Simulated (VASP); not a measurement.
Method: PBEsol GGA, VASP's PBE PAW potentials (set 64) (plane waves; VASP).

VASP input:

INCAR:
```
# general
SYSTEM   =  AgO
PREC     =  Accurate
ENCUT    =  520
LREAL    =  .False.
LASPH    =  .True.

# electronic loop
EDIFF    =  1E-6
NELM     =  100
ALGO     =  Normal
LMAXMIX  =  4

# smearing
ISMEAR   =  0
SIGMA    =  0.05

# functional
GGA      =  PS

# ions
IBRION   =  2
NSW      =  60
ISIF     =  3
EDIFFG   =  -0.01

# output
LWAVE    =  .False.
LCHARG   =  .False.
```

File KPOINTS:
```
Automatic mesh
0
Gamma
9 9 9
0 0 0
```

**POSCAR**
```
AgO
1
    0.0000000000     2.4080000000     2.4080000000
    2.4080000000     0.0000000000     2.4080000000
    2.4080000000     2.4080000000     0.0000000000
Ag O
1 1
Direct
  0.0000000000   0.0000000000   0.0000000000
  0.2500000000   0.2500000000   0.2500000000
```

POTCAR, in this order: Ag O (PBE.64 set). Program: vasp_std.

The resulting files:

### OSZICAR
```
       N       E                     dE             d eps       ncg     rms          rms(c)
DAV:   1     0.962175135724E+02    0.96218E+02   -0.87795E+03   856   0.130E+03
DAV:   2    -0.643980065609E+01   -0.10266E+03   -0.95268E+02   920   0.291E+02
DAV:   3    -0.994692775660E+01   -0.35071E+01   -0.34407E+01   932   0.594E+01
DAV:   4    -0.996326866752E+01   -0.16341E-01   -0.16339E-01   928   0.453E+00
DAV:   5    -0.996337368309E+01   -0.10502E-03   -0.10502E-03   952   0.361E-01    0.153E+01
DAV:   6    -0.838638276710E+01    0.15770E+01   -0.11283E+01   900   0.487E+01    0.128E+01
DAV:   7    -0.802152065816E+01    0.36486E+00   -0.15111E+00   916   0.200E+01    0.735E+00
DAV:   8    -0.801793342761E+01    0.35872E-02   -0.31559E-01   872   0.563E+00    0.852E-01
DAV:   9    -0.800790369048E+01    0.10030E-01   -0.18387E-02   860   0.166E+00    0.301E-01
DAV:  10    -0.800718492566E+01    0.71876E-03   -0.44746E-03   872   0.691E-01    0.945E-02
DAV:  11    -0.800719476104E+01   -0.98354E-05   -0.27045E-04   896   0.237E-01    0.553E-02
DAV:  12    -0.800717725927E+01    0.17502E-04   -0.87622E-05   864   0.147E-01    0.761E-03
DAV:  13    -0.800717692383E+01    0.33544E-06   -0.19848E-06   656   0.160E-02
   1 F= -.80071769E+01 E0= -.80062178E+01  d E =-.800718E+01
       N       E                     dE             d eps       ncg     rms          rms(c)
DAV:   1    -0.110258935207E+02   -0.30187E+01   -0.53340E+01   840   0.943E+01    0.125E+01
DAV:   2    -0.822437013908E+01    0.28015E+01   -0.66277E+00   840   0.336E+01    0.629E+00
DAV:   3    -0.806856358838E+01    0.15581E+00   -0.43032E-01   840   0.770E+00    0.446E+00
DAV:   4    -0.805375235946E+01    0.14811E-01   -0.29113E-02   880   0.223E+00    0.138E+00
DAV:   5    -0.805051757085E+01    0.32348E-02   -0.71514E-03   956   0.122E+00    0.323E-01
DAV:   6    -0.805045115172E+01    0.66419E-04   -0.22528E-03   864   0.524E-01    0.655E-02
DAV:   7    -0.805046535041E+01   -0.14199E-04   -0.14107E-04   952   0.122E-01    0.212E-02
DAV:   8    -0.805046354862E+01    0.18018E-05   -0.13864E-05   900   0.401E-02    0.360E-03
DAV:   9    -0.805046392124E+01   -0.37263E-06   -0.65086E-07   496   0.904E-03
   2 F= -.80504639E+01 E0= -.80493647E+01  d E =-.432870E-01
       N       E                     dE             d eps       ncg     rms          rms(c)
DAV:   1    -0.859917459808E+01   -0.54871E+00   -0.84410E+00   840   0.369E+01    0.475E+00
DAV:   2    -0.809410279342E+01    0.50507E+00   -0.14054E+00   840   0.150E+01    0.183E+00
DAV:   3    -0.808091548436E+01    0.13187E-01   -0.39183E-02   848   0.199E+00    0.120E+00
DAV:   4    -0.807862842726E+01    0.22871E-02   -0.50758E-03   932   0.106E+00    0.418E-01
DAV:   5    -0.807813351903E+01    0.49491E-03   -0.18418E-03   924   0.633E-01    0.659E-02
DAV:   6    -0.807812548971E+01    0.80293E-05   -0.19903E-04   852   0.138E-01    0.219E-02
DAV:   7    -0.807813338742E+01   -0.78977E-05   -0.53856E-06   924   0.362E-02    0.116E-02
DAV:   8    -0.807813368406E+01   -0.29664E-06   -0.16148E-06   584   0.188E-02
   3 F= -.80781337E+01 E0= -.80771391E+01  d E =-.709568E-01
```

File OUTCAR:
```
------------------------ aborting loop because EDIFF is reached ----------------------------------------
  FORCE on cell =-STRESS in cart. coord.  units (eV):
  Direction    XX          YY          ZZ          XY          YZ          ZX
  --------------------------------------------------------------------------------------
  Total       -0.0041600     -0.0041600     -0.0041600      0.0000000      0.0000000      0.0000000
  in kB       -0.2204880     -0.2204880     -0.2204880      0.0000000      0.0000000      0.0000000
  external PRESSURE =      -0.2204880 kB  Pullay stress =       0.0000000 kB
  volume of cell :       30.23
      direct lattice vectors                 reciprocal lattice vectors
    -0.000000000  2.472463465  2.472463465    -0.202227457  0.202227457  0.202227457
     2.472463465  0.000000000  2.472463465     0.202227457 -0.202227457  0.202227457
     2.472463465  2.472463465  0.000000000     0.202227457  0.202227457 -0.202227457
 POSITION                                       TOTAL-FORCE (eV/Angst)
 -----------------------------------------------------------------------------------
      0.00000      0.00000      0.00000         0.000000      0.000000      0.000000
      1.23623      1.23623      1.23623        -0.000000     -0.000000     -0.000000
 -----------------------------------------------------------------------------------
    total drift:                                0.000000      0.000000      0.000000
  FREE ENERGIE OF THE ION-ELECTRON SYSTEM (eV)
  ---------------------------------------------------
  free  energy   TOTEN  =        -8.0781336841 eV

  energy  without entropy=       -8.0761444729  energy(sigma->0) =       -8.07713908

 reached required accuracy - stopping structural energy minimisation
```
(Selected blocks of OUTCAR.)

### CONTCAR
```
AgO
   1.00000000000000
    -0.0000000000000000    2.4724634652424595    2.4724634652424595
     2.4724634652424595    0.0000000000000000    2.4724634652424595
     2.4724634652424595    2.4724634652424595    0.0000000000000000
  Ag              O
     1     1
Direct
     0.0000000000000000    0.0000000000000000    0.0000000000000000
     0.2500000000000000    0.2500000000000000    0.2500000000000000
```

OUTCAR:
```
 val. band max:        3.7981539100   @ k =  -0.2222   0.1111   0.0000

 cond. band min:       3.8152319858   @ k =   0.4444   0.0000   0.0000


 Fermi energy:         3.7986964354

 k-point     1 :       0.0000    0.0000    0.0000
  band No.  band energies     occupation
      1     -14.0018      2.00000
      2      -1.6679      2.00000
      3      -1.6679      2.00000
      4      -1.6679      2.00000
      5       0.7947      2.00000
      6       0.7947      2.00000
      7       4.0986      0.00000
      8       4.6290      0.00000
      9       4.6290      0.00000
     10       4.6290      0.00000
     11      17.4766      0.00000
     12      17.4766      0.00000

 k-point     2 :       0.1111    0.0000    0.0000
  band No.  band energies     occupation
      1     -13.9648      2.00000
      2      -1.6954      2.00000
      3      -1.6148      2.00000
      4      -1.6148      2.00000
      5       0.7810      2.00000
      6       0.7810      2.00000
      7       3.8570      0.09921
      8       4.5558      0.00000
      9       4.5558      0.00000
     10       4.9985      0.00000
     11      16.2411      0.00000
     12      17.5646      0.00000

 k-point     3 :       0.2222    0.0000    0.0000
  band No.  band energies     occupation
      1     -13.8727      2.00000
      2      -1.6706      2.00000
      3      -1.4876      2.00000
      4      -1.4876      2.00000
      5       0.7771      2.00000
      6       0.7771      2.00000
      7       3.1295      2.00000
      8       4.3449      0.00000
      9       4.3449      0.00000
     10       6.0347      0.00000
     11      14.1618      0.00000
     12      17.6588      0.00000

 k-point     4 :       0.3333    0.0000    0.0000
  band No.  band energies     occupation
      1     -13.7692      2.00000
      2      -1.4383      2.00000
      3      -1.3631      2.00000
      4      -1.3631      2.00000
      5       0.8438      2.00000
      6       0.8438      2.00000
...
```

Energy and stress use the plane-wave basis of the starting cell.

The structure comes from a measured AgO entry (F-43m) of the Crystallography Open Database, whose conditions weren't checked. It isn't the usual form of AgO, which is a monoclinic, diamagnetic semiconductor with Ag(I) and Ag(III) on different sites. This run relaxes the zincblende cell, where all Ag atoms are equivalent. Symmetry was kept, so distortions that lower it aren't found. The electron count is odd and the run is not spin-polarised, which forces a metal.
